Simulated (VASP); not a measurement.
```
CSi
1.0
    5.07577     0.00000     0.00000
    0.00000     5.35393     0.00000
    0.00000     0.00000    24.32729
Si C
12 12
Direct
  0.00000   0.91667   0.65883
  0.50000   0.58333   0.65883
  0.00000   0.41667   0.59530
  0.50000   0.08333   0.59530
  0.00000   0.91667   0.53177
  0.50000   0.58333   0.53177
  0.00000   0.41667   0.46823
  0.50000   0.08333   0.46823
  0.00000   0.91667   0.40470
  0.50000   0.58333   0.40470
  0.00000   0.41667   0.34117
  0.50000   0.08333   0.34117
  0.37500   0.91667   0.65883
  0.87500   0.58333   0.65883
  0.37500   0.41667   0.59530
  0.87500   0.08333   0.59530
  0.37500   0.91667   0.53177
  0.87500   0.58333   0.53177
  0.37500   0.41667   0.46823
  0.87500   0.08333   0.46823
  0.37500   0.91667   0.40470
  0.87500   0.58333   0.40470
  0.37500   0.41667   0.34117
  0.87500   0.08333   0.34117
```

Method: PBE GGA, VASP's PBE PAW potentials (set 64) (plane waves; VASP 6.6.1). Run with PREC = Normal, LREAL = Auto, EDIFF = 1E-5, 450 eV cut-off, 4×4×1 Γ-centred mesh, Gaussian smearing of 0.050 eV, potentials Si C.

Question: The ions are relaxed. Which structure does the run end with?

Answer: 
```
CSi
1.0
    5.07577     0.00000     0.00000
    0.00000     5.35393     0.00000
    0.00000     0.00000    24.32729
Si C
12 12
Direct
  0.01805   0.88406   0.64988
  0.51805   0.61594   0.64988
  0.99746   0.41597   0.59730
  0.49746   0.08403   0.59730
  0.00067   0.91550   0.53151
  0.50067   0.58450   0.53151
  0.00067   0.41550   0.46849
  0.50067   0.08450   0.46849
  0.99746   0.91597   0.40270
  0.49746   0.58403   0.40270
  0.01805   0.38406   0.35012
  0.51805   0.11594   0.35012
  0.36100   0.91333   0.65739
  0.86100   0.58667   0.65739
  0.37135   0.41353   0.59606
  0.87135   0.08647   0.59606
  0.37647   0.91837   0.53182
  0.87647   0.58163   0.53182
  0.37647   0.41837   0.46818
  0.87647   0.08163   0.46818
  0.37135   0.91353   0.40394
  0.87135   0.58647   0.40394
  0.36100   0.41333   0.34261
  0.86100   0.08667   0.34261
```

Question: How much energy does the relaxation gain?

Answer: The energy (σ→0) changes by -83.4 meV/atom, in 18 ionic steps.

The cell is a thin slab with vacuum, built from SiC (wurtzite, the rare 2H polytype): (110) face.
